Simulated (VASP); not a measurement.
These are r2SCAN meta-GGA, VASP's PBE PAW potentials (set 64) (plane waves; VASP) values and carry that method's errors.

Input for VASP

KPOINTS_OPT:
```
k-points along high-symmetry lines
6
Line-mode
Reciprocal
  0.000000   0.000000   0.000000 ! GAMMA
  0.500000  -0.000000   0.000000 ! M

  0.500000  -0.000000   0.000000 ! M
  0.333333   0.333333   0.000000 ! K

  0.333333   0.333333   0.000000 ! K
  0.000000   0.000000   0.000000 ! GAMMA

  0.000000   0.000000   0.000000 ! GAMMA
  0.000000   0.000000   0.500000 ! A

  0.000000   0.000000   0.500000 ! A
  0.500000  -0.000000   0.500000 ! L

  0.500000  -0.000000   0.500000 ! L
  0.333333   0.333333   0.500000 ! H

  0.333333   0.333333   0.500000 ! H
  0.000000   0.000000   0.500000 ! A

  0.500000  -0.000000   0.500000 ! L
  0.500000  -0.000000   0.000000 ! M

  0.333333   0.333333   0.500000 ! H
  0.333333   0.333333   0.000000 ! K
```

KPOINTS:
```
Automatic mesh
0
Gamma
 8 8 4
0 0 0
```

INCAR:
```
SYSTEM = SnS2
PREC = Accurate
ENCUT = 400
EDIFF = 1E-7
NELM = 100
ALGO = Normal
LREAL = .FALSE.
LASPH = .TRUE.
ISMEAR = -5
METAGGA = R2SCAN
LMIXTAU = .TRUE.
LMAXMIX = 4
LWAVE = .FALSE.
LCHARG = .FALSE.
LORBIT = 11
NEDOS = 601
ISIF = 2
LEFG = .TRUE.
```

POSCAR:
```
SnS2
1
    1.8359460514    -3.1799521219     0.0000000000
    1.8359460514     3.1799521219     0.0000000000
    0.0000000000     0.0000000000     6.2185826746
Sn S
1 2
Direct
  0.0000000000   0.0000000000   0.0000000000
  0.3333330000   0.6666670000   0.2350064284
  0.6666670000   0.3333330000   0.7649935716
```

POTCAR, in this order: Sn_d S (PBE.64 set). Program: vasp_std.

What will the output report for the number of irreducible k-points (NKPTS), number of bands (NBANDS), largest plane-wave count, number of space-group operations, FFT grid (NGX, NGY, NGZ)?

```
Property                                      Result
--------------------------------------  ------------
number of irreducible k-points (NKPTS)            35
number of bands (NBANDS)                          17
largest plane-wave count                        1336
number of space-group operations                  12
FFT grid (NGX, NGY, NGZ)                24 × 24 × 42
```

The compound is SnS2 in the 1T layered structure. It was relaxed first, which changed the volume by +7 %.
